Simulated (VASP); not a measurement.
All values below come from PBE GGA, VASP's PBE PAW potentials (set 64) (plane waves; VASP).

Input for VASP

POSCAR:
```
Mg3Sb2
1
    2.1814325107    -3.7783522657     0.0000000000
    2.1814325107     3.7783522657     0.0000000000
   -0.0000000000     0.0000000000     6.8347583681
Mg Sb
3 2
Direct
  1.0000000000   0.0000000000   1.0000000000
  0.3333330000   0.6666670000   0.6307079975
  0.6666670000   0.3333330000   0.3692920025
  0.3333330000   0.6666670000   0.2174848653
  0.6666670000   0.3333330000   0.7825151347
```

INCAR:
```
ALGO = Normal
EDIFF = 1E-6
EDIFFG = -0.02
ENCUT = 500
GGA = PE
IBRION = 2
ISIF = 3
ISMEAR = 1
LASPH = T
LCHARG = F
LMAXMIX = 4
LREAL = F
LWAVE = F
NELM = 100
NSW = 40
PREC = Accurate
PSTRESS = 100
SIGMA = 0.1
SYSTEM = Mg3Sb2
```

File KPOINTS:
```
Automatic mesh
0
gamma
 8 8 5
```

POTCAR, in this order: Mg Sb (PBE.64 set). Program: vasp_std.

The run wrote:

**OUTCAR**
```
 ion  position               nearest neighbor table
   1  0.000  0.000  0.000-   4 2.92   5 2.92   5 2.92   4 2.92   5 2.92   4 2.92   2 3.57   3 3.57
                             3 3.57   2 3.57   2 3.57   3 3.57
   2  0.333  0.667  0.631-   5 2.72   5 2.72   5 2.72   4 2.82   3 3.09   3 3.09   3 3.09   1 3.57
                             1 3.57   1 3.57
   3  0.667  0.333  0.369-   4 2.72   4 2.72   4 2.72   5 2.82   2 3.09   2 3.09   2 3.09   1 3.57
                             1 3.57   1 3.57
   4  0.333  0.667  0.217-   3 2.72   3 2.72   3 2.72   2 2.82   1 2.92   1 2.92   1 2.92
   5  0.667  0.333  0.783-   2 2.72   2 2.72   2 2.72   3 2.82   1 2.92   1 2.92   1 2.92
  LATTYP: Found a hexagonal cell.
 ALAT       =     4.3628653019
 C/A-ratio  =     1.5665756092
 Subroutine PRICEL returns:
 Original cell was already a primitive cell.
 Subroutine GETGRP returns: Found 12 space group operations
The static configuration has the point symmetry D_3d.
The dynamic configuration has the point symmetry D_3d.
 Subroutine INISYM returns: Found 12 space group operations
 Subroutine IBZKPT returns following result:
 Found     40 irreducible k-points:

 Following reciprocal coordinates:
            Coordinates               Weight
  0.000000  0.000000  0.000000      1.000000
  0.125000  0.000000  0.000000      6.000000
  0.250000  0.000000  0.000000      6.000000
  0.375000  0.000000  0.000000      6.000000
  0.500000  0.000000  0.000000      3.000000
  0.125000  0.125000  0.000000      6.000000
  0.250000  0.125000  0.000000     12.000000
  0.375000  0.125000  0.000000     12.000000
  0.250000  0.250000  0.000000      6.000000
  0.375000  0.250000  0.000000      6.000000
  0.000000  0.000000  0.200000      2.000000
  0.125000  0.000000  0.200000      6.000000
  0.000000  0.125000  0.200000      6.000000
  0.250000  0.000000  0.200000      6.000000
  0.000000  0.250000  0.200000      6.000000
  0.375000  0.000000  0.200000      6.000000
  0.000000  0.375000  0.200000      6.000000
...
```

### OSZICAR
```
       N       E                     dE             d eps       ncg     rms          rms(c)
DAV:   1     0.534640030406E+02    0.53464E+02   -0.53112E+03   960   0.100E+03
DAV:   2    -0.106619375771E+02   -0.64126E+02   -0.59051E+02  1180   0.142E+02
DAV:   3    -0.145271198764E+02   -0.38652E+01   -0.37626E+01  1224   0.385E+01
DAV:   4    -0.145886913076E+02   -0.61571E-01   -0.61497E-01  1140   0.529E+00
DAV:   5    -0.145895784961E+02   -0.88719E-03   -0.88714E-03  1176   0.762E-01    0.480E+00
DAV:   6    -0.141855587641E+02    0.40402E+00   -0.52176E-01  1068   0.352E+00    0.309E+00
DAV:   7    -0.140945719649E+02    0.90987E-01   -0.42326E-01  1108   0.328E+00    0.109E+00
DAV:   8    -0.140933555498E+02    0.12164E-02   -0.18489E-02  1076   0.878E-01    0.549E-02
DAV:   9    -0.140933061477E+02    0.49402E-04   -0.85464E-04  1120   0.211E-01    0.265E-02
DAV:  10    -0.140933368286E+02   -0.30681E-04   -0.10313E-04  1136   0.682E-02    0.148E-02
DAV:  11    -0.140933407129E+02   -0.38843E-05   -0.11796E-05  1080   0.231E-02    0.437E-03
DAV:  12    -0.140933414357E+02   -0.72282E-06   -0.23648E-06   900   0.950E-03
   1 F= -.70612128E+01 E0= -.70612754E+01  d E =-.706121E+01
       N       E                     dE             d eps       ncg     rms          rms(c)
DAV:   1    -0.140954629439E+02   -0.21222E-02   -0.76821E-04  1120   0.166E-01    0.161E-02
DAV:   2    -0.140954491069E+02    0.13837E-04   -0.31873E-05  1140   0.395E-02    0.943E-03
DAV:   3    -0.140954426811E+02    0.64257E-05   -0.14618E-05  1200   0.209E-02    0.190E-03
DAV:   4    -0.140954424110E+02    0.27015E-06   -0.11806E-06   552   0.734E-03
   2 F= -.70613183E+01 E0= -.70613837E+01  d E =-.105503E-03
       N       E                     dE             d eps       ncg     rms          rms(c)
DAV:   1    -0.141003177154E+02   -0.48750E-02   -0.42048E-03  1108   0.389E-01    0.379E-02
DAV:   2    -0.141002405936E+02    0.77122E-04   -0.17437E-04  1144   0.922E-02    0.220E-02
DAV:   3    -0.141002062995E+02    0.34294E-04   -0.81961E-05  1192   0.496E-02    0.447E-03
DAV:   4    -0.141002054365E+02    0.86295E-06   -0.73271E-06  1016   0.175E-02
   3 F= -.70614135E+01 E0= -.70614832E+01  d E =-.200654E-03
```

### OUTCAR
```
------------------------ aborting loop because EDIFF is reached ----------------------------------------
  FORCE on cell =-STRESS in cart. coord.  units (eV):
  Direction    XX          YY          ZZ          XY          YZ          ZX
  --------------------------------------------------------------------------------------
  Total        7.0099488      7.0099506      6.9597286      0.0000000     -0.0000000      0.0000000
  in kB       99.5902257     99.5902505     98.8767483      0.0000000     -0.0000000      0.0000000
  external PRESSURE =      -0.6475918 kB  Pullay stress =     100.0000000 kB
  volume of cell :      112.77
      direct lattice vectors                 reciprocal lattice vectors
     2.179683910 -3.775323747  0.000000000     0.229391059 -0.132438973 -0.000000000
     2.179683910  3.775323747  0.000000000     0.229391059  0.132438973  0.000000000
     0.000000000 -0.000000000  6.852215275    -0.000000000  0.000000000  0.145938205
 POSITION                                       TOTAL-FORCE (eV/Angst)
 -----------------------------------------------------------------------------------
      0.00000     -0.00000      6.85222        -0.000000      0.000000      0.000000
      2.17968      1.25844      4.31798         0.000000      0.000000     -0.018889
      2.17968     -1.25844      2.53424         0.000000     -0.000000      0.018889
      2.17968      1.25844      1.49021        -0.000000      0.000000      0.005183
      2.17968     -1.25844      5.36200         0.000000     -0.000000     -0.005183
 -----------------------------------------------------------------------------------
    total drift:                               -0.000000     -0.000000      0.000000
  FREE ENERGIE OF THE ION-ELECTRON SYSTEM (eV)
  ---------------------------------------------------
  free  energy   TOTEN  =       -14.1002054365 eV

  energy  without entropy=      -14.1004146907  energy(sigma->0) =      -14.10027519
  enthalpy is  TOTEN    =        -7.0614134646 eV   P V=        7.0387919719

 reached required accuracy - stopping structural energy minimisation
```
(Selected blocks of OUTCAR.)

CONTCAR:
```
Mg3Sb2
   1.00000000000000
     2.1796839098802065   -3.7753237465965341    0.0000000000000000
     2.1796839098802065    3.7753237465965341    0.0000000000000000
     0.0000000000000000   -0.0000000000000000    6.8522152753558574
  Mg              Sb
     3     2
Direct
     0.0000000000000000    0.0000000000000000    1.0000000000000000
     0.3333330000000032    0.6666669999999968    0.6301580041900711
     0.6666669999999968    0.3333330000000032    0.3698419958099289
     0.3333330000000032    0.6666669999999968    0.2174788124317669
     0.6666669999999968    0.3333330000000032    0.7825211875682332
```

The compound is Mg3Sb2 in the a-la2o3 structure. This run relaxes it under an external pressure of 10 GPa. Symmetry was kept, so distortions that lower it aren't found.
